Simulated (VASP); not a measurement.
Here is the system:

```
AuCu
1.0
    2.83792     0.00000     0.00000
    0.00000     2.83792     0.00000
    0.00000     0.00000     3.72073
Cu Au
1 1
Direct
  0.00000   0.00000   0.00000
  0.50000   0.50000   0.50000
```

Computed with PBE GGA, VASP's PBE PAW potentials (set 64) (plane waves; VASP). Settings: 480 eV cut-off, 16×16×12 Γ-centred mesh, first-order Methfessel-Paxton smearing of 0.10 eV, potentials Cu Au.

Each row applies one change to this cell, which was relaxed at other settings and keeps the small stress of the first row; at a fixed cut-off the stress holds a Pulay part, so it need not integrate to ΔE exactly. Stress is in GPa, positive when the cell is compressed.

| change | ΔE (meV/atom) | σxx | σyy | σzz | largest shear component, with its sign (GPa) | largest force (eV/Å) |
|---|---|---|---|---|---|---|
| none | 0.0 | 0.69 | 0.69 | -0.54 | 0.00 | 0.000 |
| isotropic strain of +0.5 % | 0.8 | -1.38 | -1.38 | -2.51 | 0.00 | 0.000 |
| isotropic strain of -0.5 % | 2.2 | 2.94 | 2.94 | 1.59 | 0.00 | 0.000 |
| isotropic strain of +1.0 % | 4.3 | -3.28 | -3.28 | -4.32 | 0.00 | 0.000 |
| isotropic strain of -1.0 % | ? | ? | ? | ? | ? | ? |
| isotropic strain of +1.5 % | 10.5 | -5.02 | -5.02 | -5.98 | 0.00 | 0.000 |
| isotropic strain of -1.5 % | 16.3 | 8.03 | 8.03 | 6.44 | 0.00 | 0.000 |
| isotropic strain of +2.0 % | 19.1 | -6.61 | -6.61 | -7.49 | 0.00 | 0.000 |
| isotropic strain of -2.0 % | ? | ? | ? | ? | ? | ? |
| isotropic strain of +2.5 % | 30.0 | -8.05 | -8.05 | -8.86 | 0.00 | 0.000 |
| isotropic strain of -2.5 % | 44.9 | 14.08 | 14.08 | 12.22 | 0.00 | 0.000 |
| isotropic strain of +3.0 % | 43.0 | -9.36 | -9.36 | -10.11 | 0.00 | 0.000 |
| isotropic strain of -3.0 % | 65.3 | 17.51 | 17.51 | 15.52 | 0.00 | 0.000 |

Q: Fill in the missing entries.

A: 
- isotropic strain of -1.0 %, ΔE (meV/atom): 7.5
- isotropic strain of -1.0 %, σxx: 5.38
- isotropic strain of -1.0 %, σyy: 5.38
- isotropic strain of -1.0 %, σzz: 3.91
- isotropic strain of -1.0 %, largest shear component, with its sign (GPa): 0.00
- isotropic strain of -1.0 %, largest force (eV/Å): 0.000
- isotropic strain of -2.0 %, ΔE (meV/atom): 28.6
- isotropic strain of -2.0 %, σxx: 10.93
- isotropic strain of -2.0 %, σyy: 10.93
- isotropic strain of -2.0 %, σzz: 9.20
- isotropic strain of -2.0 %, largest shear component, with its sign (GPa): 0.00
- isotropic strain of -2.0 %, largest force (eV/Å): 0.000

Failed runs are left out, and for metals the shear rows, which the mesh's noise covers.

The compound is CuAu in the L1_0 structure.
